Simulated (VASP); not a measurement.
# Zr2SnSb3 (P1) in VASP: single point with PBEsol

Aim: the single point of Zr2SnSb3 with PBEsol.

Program: VASP 6.6.1. These are calculated values, not measurements. Logs are shortened: lines on timing, memory, paths and dates and some standing lists are left out, and cuts for length are marked.

## (1) The structure

The typed cell holds 6 atoms: a = 4.083 Å, b = 4.042 Å, c = 8.643 Å, α = 94.40°, β = 86.15°, γ = 91.52°.

The cell was built by a generator and needn't be a form met in nature.

## (2) Single point, PBEsol

Contents of INCAR:

```
SYSTEM = Zr2SnSb3
PREC     = Accurate       ! precision mode
ENCUT    = 520            ! plane-wave cutoff, eV
EDIFF    = 1E-7           ! SCF threshold, eV
ISMEAR   = -1             ! smearing method
SIGMA    = 0.08           ! smearing width, eV
LREAL    = .FALSE.        ! projectors in reciprocal space
LASPH    = .TRUE.         ! aspherical terms in the spheres
NELM     = 100            ! most SCF steps
ALGO     = Fast           ! electronic algorithm
ISIF     = 2              ! what is computed and relaxed
LWAVE    = .FALSE.        ! write WAVECAR
LCHARG   = .FALSE.        ! write CHGCAR
GGA      = PS             ! functional
NBANDS   = 36             ! bands
```

Contents of KPOINTS:

```
Automatic mesh
0
Gamma
  5 5 2
  0.5 0.5 0
```

Contents of POSCAR:

```
Zr2SnSb3
1.0
    4.0803663500     -0.0514157600      0.1335154500
   -0.0514157600      4.0386806900     -0.1517809800
    0.2946901200     -0.3350054900      8.6313016700
Sn Zr Sb
1 2 3
Direct
    0.0059120000      0.0202850000      0.0063630000
    0.0097160000      0.4982980000      0.7268390000
    0.5172800000      0.0180250000      0.2636060000
    0.4877820000      0.5003060000      0.9927120000
    0.9578010000      0.5210520000      0.3942420000
    0.4844750000      0.9976520000      0.6139960000
```

Potentials or basis: VASP PAW PBE potentials, release 64 (Sn_d, Zr_sv, Sb).

On the command line:

```console
> cat potpaw_PBE.64/Sn_d/POTCAR potpaw_PBE.64/Zr_sv/POTCAR potpaw_PBE.64/Sb/POTCAR > POTCAR
> mpirun -np 1 vasp_std > vasp.out
```

OUTCAR:

```text
SYSTEM = Zr2SnSb3
   PREC = Accurate
   ENCUT = 520
   EDIFF = 1E-7
   ISMEAR = -1
   LREAL = .FALSE.
   LASPH = .TRUE.
   NELM = 100
   ISIF = 2
   GGA = PS

 ion  position               nearest neighbor table
   1  0.006  0.020  0.006-   4 2.73   3 2.89   4 2.91   4 2.92   4 2.94   2 3.08   3 3.15   2 3.21

   2  0.010  0.498  0.727-   5 2.91   6 2.91   6 2.94   4 3.03   6 3.06   1 3.08   4 3.11   1 3.21
                             6 3.23
   3  0.517  0.018  0.264-   1 2.89   5 2.89   4 3.02   6 3.03   5 3.06   1 3.15   4 3.17   5 3.19
                             5 3.21
   4  0.488  0.500  0.993-   1 2.73   1 2.91   1 2.92   1 2.94   3 3.02   2 3.03   2 3.11   3 3.17
                             6 3.72
   5  0.958  0.521  0.394-   3 2.89   2 2.91   3 3.06   3 3.19   6 3.19   3 3.21   6 3.42   6 3.42
                             6 3.76
   6  0.484  0.998  0.614-   2 2.91   2 2.94   3 3.03   2 3.06   5 3.19   2 3.23   5 3.42   5 3.42
                             4 3.72   5 3.76

  LATTYP: Found a triclinic cell.
 ALAT       =     4.0418588251
 B/A-ratio  =     1.4024305815
 C/A-ratio  =     2.1383294840
 COS(alpha) =     0.0062484460
 COS(beta)  =     0.0766665631
 COS(gamma) =     0.6939428661

  Lattice vectors:

 A1 = (  -0.0514157600,   4.0386806900,  -0.1517809800)
 A2 = (   4.0289505900,   3.9872649300,  -0.0182655300)
 A3 = (  -0.2946901200,   0.3350054900,  -8.6313016700)

Analysis of symmetry for initial positions (statically):
=====================================================================
 Subroutine PRICEL returns:
 Original cell was already a primitive cell.

 Routine SETGRP: Setting up the symmetry group for a
 triclinic supercell.

 Subroutine GETGRP returns: Found  1 space group operations
 (whereof  1 operations were pure point group operations)
 out of a pool of  2 trial point group operations.

The static configuration has the point symmetry C_1 .

Analysis of symmetry for dynamics (positions and initial velocities):
=====================================================================
 Subroutine PRICEL returns:
 Original cell was already a primitive cell.

 Routine SETGRP: Setting up the symmetry group for a
 triclinic supercell.

 Subroutine GETGRP returns: Found  1 space group operations
 (whereof  1 operations were pure point group operations)
 out of a pool of  2 trial point group operations.

The dynamic configuration has the point symmetry C_1 .

 Subroutine INISYM returns: Found  1 space group operations
 (whereof  1 operations are pure point group operations),
 and found     1 'primitive' translations

[... 109 lines left out ...]
   ISYM   =      2    0-nonsym 1-usesym 2-fastsym
   POTIM  = 0.5000    time-step for ionic-motion
   TEBEG  =    0.0;   TEEND  =   0.0 temperature during run
   PSTRESS=    0.0 pullay stress
   NELECT =      53.0000    total number of electrons
   NUPDOWN=      -1.0000    fix difference up-down
   EMIN   =  10.00;   EMAX   =-10.00  energy-range for DOS
   EFERMI =   0.00;   METHOD = LEGACY
   ISMEAR =    -1;   SIGMA  =   0.08  broadening in eV -4-tet -1-fermi 0-gaus
   EFERMI_NEDOS =   21; number of points for ismear=-14 and -15
   IALGO  =     68    algorithm
   IMIX   =      4    mixing-type and parameters
     AMIX     =   0.40;   BMIX     =  1.00
     AMIX_MAG =   1.60;   BMIX_MAG =  1.00
  volume/ion in A,a.u.               =      23.64       159.55
  Fermi-wavevector in a.u.,A,eV,Ry     =   1.179108  2.228192 18.916136  1.390297
  Thomas-Fermi vector in A             =   2.315425
   LORBIT       =      0    0 simple, 1 ext, 2 COOP (PROOUT), +10 PAW based schemes
   GGA     = PS    functional components
   LHFCALC =     F    Hartree Fock is set to
   AEXX    =    0.0000 exact exchange contribution
   IVDW    =     0    specifies the selected vdW correction
   LEPSILON=     F    determine dielectric tensor
   LRPA    =     F    only Hartree local field effects (RPA)
 non-spin polarized calculation
 RMM-DIIS sequential band-by-band and
  energy-cutoff  :      520.00
  volume of cell :      141.85
 maximum number of plane-waves:      3842
   NGX = 15   NGY = 15   NGZ = 33

 number of electron      53.0000001 magnetization

 Free energy of the ion-electron system (eV)
  ---------------------------------------------------
  ext. energy  EPLUGINS =         0.00000000
  ---------------------------------------------------
  free energy    TOTEN  =       -39.06836996 eV

  energy without entropy =      -39.02662894  energy(sigma->0) =      -39.04749945

 E-fermi :   9.3152     XC(G=0): -10.9532

 val. band max:        9.2939492349   @ k =  -0.3000   0.1000   0.0000
 cond. band min:       9.3612628211   @ k =   0.1000   0.3000   0.5000
 fundamental gap:      0.0673135862
 Fermi energy:         9.3152200956

 k-point     1 :       0.1000    0.1000    0.0000
  band No.  band energies     occupation
      1     -39.7034      2.00000
      2     -39.6856      2.00000
      3     -17.8353      2.00000
      4     -17.7971      2.00000
      5     -17.7785      2.00000
      6     -17.7575      2.00000
[... 925 lines left out ...]
     35      12.6348      0.00000
     36      13.2794      0.00000

 [... further k-points ...]

------------------------ aborting loop because EDIFF is reached ----------------------------------------

  FORCE on cell =-STRESS in cart. coord.  units (eV):
  Direction    XX          YY          ZZ          XY          YZ          ZX
  --------------------------------------------------------------------------------------
  -------------------------------------------------------------------------------------
  Total        0.1727547      0.3347585      1.8025548      2.1788406      2.8405540     -2.4365106
  in kB        1.9511986      3.7809689     20.3591661     24.6091699     32.0829684    -27.5194530
  external PRESSURE =       8.6971112 kB  Pullay stress =       0.0000000 kB

 VOLUME and BASIS-vectors are now :
 -----------------------------------------------------------------------------
  energy-cutoff  :      520.00
  volume of cell :      141.85
      direct lattice vectors                 reciprocal lattice vectors
     4.080366350 -0.051415760  0.133515450     0.245382044  0.002813166 -0.008268653
    -0.051415760  4.038680690 -0.151780980     0.002813166  0.247999562  0.009529525
     0.294690120 -0.335005490  8.631301670    -0.003746284  0.004317543  0.116152862

 POSITION                                       TOTAL-FORCE (eV/Angst)
 -----------------------------------------------------------------------------------
      0.02496      0.07949      0.05263        -0.222440     -0.572482     -0.394497
      0.22822      1.76847      6.19923        -0.792715      0.213106      1.087434
      2.18745     -0.04211      2.34159        -1.125726     -0.361357      0.124921
      2.25715      1.66293      8.55759         0.668706      0.593190      0.043677
      3.99757      1.92304      3.45162         0.745271      0.301650     -0.783144
      2.10648      3.79860      5.21284         0.726905     -0.174107     -0.078391
 -----------------------------------------------------------------------------------
    total drift:                                0.003089     -0.000698     -0.000456

  FREE ENERGIE OF THE ION-ELECTRON SYSTEM (eV)
  ---------------------------------------------------
  free  energy   TOTEN  =       -39.0683699616 eV

  energy  without entropy=      -39.0266289436  energy(sigma->0) =      -39.04749945
```

OSZICAR:

```text
N       E                     dE             d eps       ncg     rms          rms(c)
DAV:   1     0.568807413892E+03    0.56881E+03   -0.23050E+04  1884   0.154E+03
DAV:   2     0.269516076596E+02   -0.54186E+03   -0.52567E+03  2040   0.451E+02
DAV:   3    -0.346820249947E+02   -0.61634E+02   -0.60229E+02  2572   0.141E+02
[... 50 lines left out ...]
RMM:  54    -0.390683693936E+02   -0.35146E-06   -0.35112E-06  1822   0.375E-03    0.985E-04
RMM:  55    -0.390683696578E+02   -0.26419E-06   -0.27910E-06  1729   0.365E-03    0.101E-03
RMM:  56    -0.390683697908E+02   -0.13297E-06   -0.15763E-06  1844   0.359E-03    0.932E-04
RMM:  57    -0.390683698992E+02   -0.10845E-06   -0.13795E-06  1757   0.359E-03    0.935E-04
RMM:  58    -0.390683699616E+02   -0.62350E-07   -0.91835E-07  1657   0.339E-03
   1 F= -.39068370E+02 E0= -.39047499E+02  d E =-.417410E-01
```

It took 11 min on 1 thread of AMD EPYC 7R13 (Zen 3), shared host; peak memory 0.28 GiB.

What came out:

* Free energy: -39.0684 eV
* Pressure: 0.9 GPa
* Largest force: 1.362 eV/Å
* Band gap on the k mesh: none (metal or under the smearing width)

Forces in eV/Å, atoms in the order of the input:
```
Sn  -0.222 -0.572 -0.394
Zr  -0.793  0.213  1.087
Zr  -1.126 -0.361  0.125
Sb   0.669  0.593  0.044
Sb   0.745  0.302 -0.783
Sb   0.727 -0.174 -0.078
```

Stress tensor (GPa, compression positive):
```
 0.20  2.46 -2.75
 2.46  0.38  3.21
-2.75  3.21  2.04
```

Levels at points of the mesh, in eV from the Fermi level:
```
           k point  band 25  band 26  band 27  band 28  band 29  band 30
(0.50, 0.50, 0.00)    -1.85    -1.09    -0.83     2.25     2.37     2.41
(0.50, 0.50, 0.50)    -1.35    -1.11    -0.75     1.66     1.88     2.25
```

Caveat: the k mesh is coarse (spacing up to 0.37 Å⁻¹), so the values aren't converged; the PAW data sets were made with another functional, which shifts forces and pressure a little. The run has no spin-orbit coupling, so splittings on Sb are missing.
